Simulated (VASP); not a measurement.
Here is the system:

```xyz
5
Lattice="-2.1965 2.1965 5.0058 2.1965 -2.1965 5.0058 2.1965 2.1965 -5.0058" Properties=species:S:1:pos:R:3 pbc="T T T"
Ba     0.0000     0.0000     6.0123
Si     2.1965     2.1965     4.9680
Si     2.1965     0.0000     3.5709
Si     0.0000     2.1965     3.5709
Pt     0.0000     0.0000     2.4898
```

These are PBEsol GGA, VASP's PBE PAW potentials (set 64) (plane waves; VASP) values and carry that method's errors. Run with 400 eV cut-off, 11×11×11 Γ-centred mesh, tetrahedra with Blöchl corrections, potentials Ba_sv Si Pt.

Unless said otherwise, spin-orbit coupling is left out, though it shifts the bands of the heavy elements here.

Problem. Tabulate the total density of states (states/eV per cell) against energy (eV; zero at the valence-band maximum or, without a gap, the Fermi level).

Solution. 
(E (eV), DOS (states/eV)): (-9.94, 1.06); (-9.73, 1.96); (-9.63, 2.21); (-9.42, 1.58); (-9.22, 0.91); (-9.12, 0.72); (-8.91, 0.48); (-8.70, 0.69); (-8.60, 1.29); (-8.39, 1.59); (-8.29, 2.17); (-8.09, 1.52); (-7.88, 1.27); (-7.78, 1.37); (-7.57, 1.73); (-7.37, 1.54); (-7.26, 1.29); (-7.06, 2.26); (-6.85, 1.56); (-6.75, 1.45); (-6.54, 1.43); (-6.34, 1.18); (-6.24, 1.01); (-6.03, 0.71); (-5.93, 0.38); (-5.72, 0.58); (-5.52, 0.80); (-5.41, 1.47); (-5.21, 3.14); (-5.00, 6.11); (-4.90, 6.36); (-4.69, 4.91); (-4.49, 5.99); (-4.38, 4.04); (-4.18, 3.25); (-3.97, 3.95); (-3.87, 4.43); (-3.67, 2.73); (-3.46, 4.00); (-3.36, 3.92); (-3.15, 3.55); (-3.05, 3.87); (-2.84, 3.69); (-2.64, 2.47); (-2.53, 2.08); (-2.33, 2.51); (-2.12, 3.88); (-2.02, 3.41); (-1.81, 2.42); (-1.61, 2.49); (-1.50, 2.50); (-1.30, 2.84); (-1.09, 3.11); (-0.99, 2.55); (-0.79, 2.39); (-0.58, 1.56); (-0.48, 1.49); (-0.27, 1.57); (-0.17, 1.69); (0.04, 1.60); (0.24, 1.51); (0.35, 1.58); (0.55, 1.56); (0.76, 0.98); (0.86, 0.84); (1.07, 1.07); (1.27, 1.29); (1.38, 1.46); (1.58, 1.53); (1.79, 1.96); (1.89, 2.04); (2.10, 2.08); (2.20, 2.50); (2.40, 3.60); (2.61, 3.02); (2.71, 3.32); (2.92, 2.78); (3.12, 3.27); (3.23, 2.74); (3.43, 2.17)
Only 20 bands were computed, so towards the upper end of the table the DOS can be too low, as states from higher bands are missing.
Within 2 eV below the Fermi level the largest weight inside VASP's projection spheres is Si p, then Pt d.

The structure comes from a computed database's BaSi3Pt entry (I4mm); how it stands against other phases isn't given here. It was relaxed first.
